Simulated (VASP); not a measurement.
Method: MS2 meta-GGA, VASP's PBE PAW potentials (set 64) (plane waves; VASP 6.6.1).

The input files of a VASP run:

KPOINTS:
```
Automatic mesh
0
G
  7 7 7
0 0 0
```

### INCAR
```
! general
SYSTEM =SnTe
PREC   =Accurate
ENCUT  =520
LREAL  =.FALSE.
LASPH  =.TRUE.

! electronic loop
EDIFF  =1E-7
NELM   =100
ALGO   =Normal
LMAXMIX=4
LMIXTAU=.TRUE.

! smearing
ISMEAR =0
SIGMA  =0.05

! functional
METAGGA=MS2

! ions
ISIF   =2

! output
LWAVE  =.FALSE.
LCHARG =.FALSE.
```

POSCAR:
```
SnTe
1
    0.0000000000     3.0712102977     3.0712102977
    3.0712102977     0.0000000000     3.0712102977
    3.0712102977     3.0712102977     0.0000000000
Sn Te
1 1
Direct
  0.0000000000   0.0000000000   0.0000000000
  0.5000000000   0.5000000000   0.5000000000
```

POTCAR, in this order: Sn_d Te (PBE.64 set). Program: vasp_std.

The run wrote:

File OSZICAR:
```
       N       E                     dE             d eps       ncg     rms          rms(c)
DAV:   1     0.108569069654E+03    0.10857E+03   -0.89292E+03   560   0.150E+03
DAV:   2    -0.299668248077E+01   -0.11157E+03   -0.10976E+03   590   0.337E+02
DAV:   3    -0.116386330232E+02   -0.86420E+01   -0.84836E+01   740   0.845E+01
DAV:   4    -0.118328856710E+02   -0.19425E+00   -0.19421E+00   602   0.144E+01
DAV:   5    -0.118410224622E+02   -0.81368E-02   -0.81367E-02   850   0.280E+00    0.946E+00
DAV:   6     0.362671044813E-01    0.11877E+02   -0.91910E+00   626   0.418E+01    0.382E+00
DAV:   7     0.288831203087E+00    0.25256E+00   -0.11694E+00   704   0.177E+01    0.263E+00
DAV:   8     0.299281924953E+00    0.10451E-01   -0.89380E-02   572   0.409E+00    0.106E+00
DAV:   9     0.304223621735E+00    0.49417E-02   -0.27322E-02   602   0.274E+00    0.316E-01
DAV:  10     0.297941511711E+00   -0.62821E-02   -0.17696E-02   578   0.214E+00    0.134E-01
DAV:  11     0.307283321401E+00    0.93418E-02   -0.48064E-03   560   0.100E+00    0.719E-02
DAV:  12     0.303337782279E+00   -0.39455E-02   -0.39427E-03   572   0.812E-01    0.670E-02
DAV:  13     0.305769819288E+00    0.24320E-02   -0.59729E-04   608   0.301E-01    0.353E-02
DAV:  14     0.305718450208E+00   -0.51369E-04   -0.74596E-04   566   0.368E-01    0.188E-02
DAV:  15     0.305922920611E+00    0.20447E-03   -0.36658E-04   572   0.266E-01    0.124E-02
DAV:  16     0.305919271103E+00   -0.36495E-05   -0.12138E-05   644   0.499E-02    0.515E-03
DAV:  17     0.305919405809E+00    0.13471E-06   -0.12056E-06   632   0.109E-02    0.146E-03
DAV:  18     0.305920665574E+00    0.12598E-05   -0.14325E-06   566   0.166E-02    0.145E-03
DAV:  19     0.305920653418E+00   -0.12157E-07   -0.82919E-08   358   0.370E-03
   1 F= 0.30592065E+00 E0= 0.30592065E+00  d E =-.323709E-11
```

File OUTCAR:
```
------------------------ aborting loop because EDIFF is reached ----------------------------------------
  FORCE on cell =-STRESS in cart. coord.  units (eV):
  Direction    XX          YY          ZZ          XY          YZ          ZX
  --------------------------------------------------------------------------------------
  Total        1.2154233      1.2154233      1.2154233      0.0000000      0.0000000      0.0000000
  in kB       33.6108490     33.6108490     33.6108490      0.0000000      0.0000000      0.0000000
  external PRESSURE =      33.6108490 kB  Pullay stress =       0.0000000 kB
  volume of cell :       57.94
      direct lattice vectors                 reciprocal lattice vectors
     0.000000000  3.071210298  3.071210298    -0.162802267  0.162802267  0.162802267
     3.071210298  0.000000000  3.071210298     0.162802267 -0.162802267  0.162802267
     3.071210298  3.071210298  0.000000000     0.162802267  0.162802267 -0.162802267
 POSITION                                       TOTAL-FORCE (eV/Angst)
 -----------------------------------------------------------------------------------
      0.00000      0.00000      0.00000        -0.000000     -0.000000     -0.000000
      3.07121      3.07121      3.07121         0.000000      0.000000      0.000000
 -----------------------------------------------------------------------------------
    total drift:                                0.000000     -0.000000     -0.000000
  FREE ENERGIE OF THE ION-ELECTRON SYSTEM (eV)
  ---------------------------------------------------
  free  energy   TOTEN  =         0.3059206534 eV

  energy  without entropy=        0.3059206534  energy(sigma->0) =        0.30592065
```
(Selected blocks of OUTCAR.)

The compound is SnTe in the rock salt structure, which distorts at low temperature. This cell is one point of a volume scan, at 0.94 of the reference volume.
